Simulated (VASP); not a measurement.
Output of a VASP run:

**OSZICAR**
```
       N       E                     dE             d eps       ncg     rms          rms(c)
DAV:   1     0.544873613265E+03    0.54487E+03   -0.24416E+04 25550   0.564E+02
DAV:   2    -0.437380884770E+02   -0.58861E+03   -0.54792E+03 26386   0.219E+02
DAV:   3    -0.791406810840E+02   -0.35403E+02   -0.34420E+02 37908   0.541E+01
DAV:   4    -0.813175815436E+02   -0.21769E+01   -0.21309E+01 41036   0.993E+00
DAV:   5    -0.813473171720E+02   -0.29736E-01   -0.29731E-01 32260   0.130E+00    0.266E+01
DAV:   6    -0.676429472407E+02    0.13704E+02   -0.14102E+01 39601   0.206E+01    0.992E+00
DAV:   7    -0.670129541716E+02    0.62999E+00   -0.28448E+00 34100   0.638E+00    0.586E+00
DAV:   8    -0.669221061130E+02    0.90848E-01   -0.34411E-01 38481   0.264E+00    0.205E+00
DAV:   9    -0.669088470361E+02    0.13259E-01   -0.10868E-01 30532   0.110E+00    0.874E-01
DAV:  10    -0.668996464955E+02    0.92005E-02   -0.10914E-02 38686   0.516E-01    0.277E-01
DAV:  11    -0.669013074189E+02   -0.16609E-02   -0.29028E-03 29652   0.199E-01    0.127E-01
DAV:  12    -0.669016149173E+02   -0.30750E-03   -0.30813E-04 31740   0.849E-02    0.453E-02
DAV:  13    -0.669018863710E+02   -0.27145E-03   -0.95827E-05 28276   0.332E-02    0.232E-02
DAV:  14    -0.669019378650E+02   -0.51494E-04   -0.33460E-05 30156   0.256E-02    0.940E-03
DAV:  15    -0.669019439171E+02   -0.60520E-05   -0.41397E-06 30924   0.934E-03    0.714E-03
DAV:  16    -0.669019438791E+02    0.37967E-07   -0.74374E-07 30852   0.425E-03
   1 F= -.66901944E+02 E0= -.66901944E+02  d E =-.165857E-19
 imaginary and real dielectric function
```

### OUTCAR
```
------------------------ aborting loop because EDIFF is reached ----------------------------------------
  FORCE on cell =-STRESS in cart. coord.  units (eV):
  Direction    XX          YY          ZZ          XY          YZ          ZX
  --------------------------------------------------------------------------------------
  Total       -0.1132782     -0.1063440     -0.0120118      0.0000000      0.0000000     -0.0027057
  in kB       -1.8690860     -1.7546716     -0.1981935      0.0000000      0.0000000     -0.0446435
  external PRESSURE =      -1.2739837 kB  Pullay stress =       0.0000000 kB
  volume of cell :       97.10
      direct lattice vectors                 reciprocal lattice vectors
     6.435323436 -1.910056511  0.010848738     0.077694465 -0.261772360  0.001012969
     6.435323436  1.910056511  0.010848738     0.077694465  0.261772360  0.001012969
    -0.051496482  0.000000000  3.949768535    -0.000426803  0.000000000  0.253173828
 POSITION                                       TOTAL-FORCE (eV/Angst)
 -----------------------------------------------------------------------------------
     10.93584      0.00000      3.72476        -0.005376      0.000000      0.013518
      1.88331      0.00000      0.24670         0.005376      0.000000     -0.013518
     10.92852      0.00000      1.93576         0.005482      0.000000      0.008022
      1.89063      0.00000      2.03571        -0.005482      0.000000     -0.008022
      0.00000      0.00000      0.00000         0.000000      0.000000     -0.000000
      8.81388      0.00000      0.03514         0.002384      0.000000     -0.011563
      4.00527      0.00000      3.93632        -0.002384      0.000000      0.011563
 -----------------------------------------------------------------------------------
    total drift:                               -0.000000      0.000000      0.000000
  FREE ENERGIE OF THE ION-ELECTRON SYSTEM (eV)
  ---------------------------------------------------
  free  energy   TOTEN  =       -66.9019438791 eV

  energy  without entropy=      -66.9019438791  energy(sigma->0) =      -66.90194388

 plasma frequency squared (from intraband transitions) (eV^2)
  --------------------------------------------------------------------------------------
       0.000       0.000       0.000
       0.000       0.000       0.000
       0.000       0.000       0.000

 plasma frequency squared (from interband transitions, int dw w eps(2)(w)) (eV^2)
  --------------------------------------------------------------------------------------
     585.556       0.000       0.000       0.000       0.318      -0.005
       0.000       0.000     586.885       0.000       0.000       0.000
       0.318       0.005       0.000       0.000     588.315       0.000
```
(Selected blocks of OUTCAR.)

POSCAR:
```
Nb2O5
1
    6.4353234359    -1.9100565114     0.0108487376
    6.4353234359     1.9100565114     0.0108487376
   -0.0514964816     0.0000000000     3.9497685350
Nb O
2 5
Direct
  0.8534272615   0.8534272615   0.9383447320
  0.1465727385   0.1465727385   0.0616552680
  0.8510465266   0.8510465266   0.4854193244
  0.1489534734   0.1489534734   0.5145806756
  0.0000000000   0.0000000000   0.0000000000
  0.6848252233   0.6848252233   0.0051356474
  0.3151747767   0.3151747767   0.9948643526
```

Question: Reconstruct the remaining input files.

Answer: This is not unique; one that fits is the input of the run itself, PBEsol GGA, plane waves, VASP's PBE PAW potentials (set 64).

INCAR:
```
# general
SYSTEM   =  Nb2O5
PREC     =  Accurate
ENCUT    =  520
LREAL    =  .FALSE.   # projection in real space or not
LASPH    =  .TRUE.
NBANDS   =  99

# electronic loop
EDIFF    =  1E-7
NELM     =  100
ALGO     =  Normal
LMAXMIX  =  4

# smearing
ISMEAR   =  0
SIGMA    =  0.01   # width (eV)

# functional
GGA      =  PS   # PBEsol

# output
LWAVE    =  .FALSE.
LCHARG   =  .FALSE.
NEDOS    =  1001

# other
LOPTICS  =  .TRUE.
CSHIFT   =  0.1
```

**KPOINTS**
```
kpoints
0
G
8 8 7
```

POTCAR, in this order: Nb_sv O (PBE.64 set). Program: vasp_std.

The dielectric response may not be converged in the k-mesh; for small gaps it tends to come out too large.

The structure comes from a computed database's Nb2O5 entry (C2/m); how it stands against other phases isn't given here. It was relaxed first.
